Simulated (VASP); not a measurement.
Here is a VASP 6.6.1 calculation.

Contents of INCAR:

```
PREC = Normal
ENCUT = 520
EDIFF = 1E-4
ISMEAR = 0
SIGMA = 0.15
LREAL = F
LASPH = T
NELM = 60
ALGO = Fast
ISIF = 3
LWAVE = F
LCHARG = F
GGA = PE
IBRION = 2
NSW = 24
EDIFFG = -0.08
```

KPOINTS

```
Automatic mesh
0
Gamma
  4 4 4
```

Contents of POSCAR:

```
Ca2ZrN2
1.0
   -2.0140293700      2.6435818700      3.8721179800
    2.0140293700     -2.6435818700      3.8721179800
    2.0140293700      2.6435818700     -3.8721179800
Ca Zr N
2 1 2
Direct
    0.6999737500      0.1999737500      0.5000000000
    0.3000262500      0.8000262500      0.5000000000
    0.0000000000      0.0000000000      0.0000000000
    0.2864271300      0.5000000000      0.7864271300
    0.7135728700      0.5000000000      0.2135728700
```

Potentials or basis: VASP PAW PBE potentials, release 64 (Ca_sv, Zr_sv, N).

Command:

```bash
$ cat potpaw_PBE.64/Ca_sv/POTCAR potpaw_PBE.64/Zr_sv/POTCAR potpaw_PBE.64/N/POTCAR > POTCAR
$ mpirun -np 1 vasp_std > vasp.out
```

Question: What does it give for the space group after relaxing (to 0.05 Å)?

Answer: Immm (No. 71).

Question: Estimate the relaxed cell.

Answer: a = 5.690 Å, b = 5.690 Å, c = 5.690 Å, α = 147.56°, β = 116.05°, γ = 73.56°.

Question: Predict the band gap on the k mesh.

Answer: 0.47 eV, direct.

Final structure:
```yaml
crystal:
  lattice:
    - [-1.58902, 3.01312, 4.55713]
    - [1.58902, -3.01312, 4.55713]
    - [1.58902, 3.01312, -4.55713]
  atoms:
    - { symbol: Ca, position: [0.65248, 0.15248, 0.50000] }
    - { symbol: Ca, position: [0.34752, 0.84752, 0.50000] }
    - { symbol: Zr, position: [0.00000, 0.00000, 0.00000] }
    - { symbol: N, position: [0.24945, 0.50000, 0.74945] }
    - { symbol: N, position: [0.75055, 0.50000, 0.25055] }
```

Caveat: the k mesh is coarse (spacing up to 0.49 Å⁻¹), so the values aren't converged. A k mesh can miss the band edges.

Cost: the PBE cell relaxation behind this (5 atoms in its input) needed 3 min (wall time) on one MPI rank of Intel Xeon Platinum 8375C (Ice Lake). The host was shared with other jobs, which can slow a run.
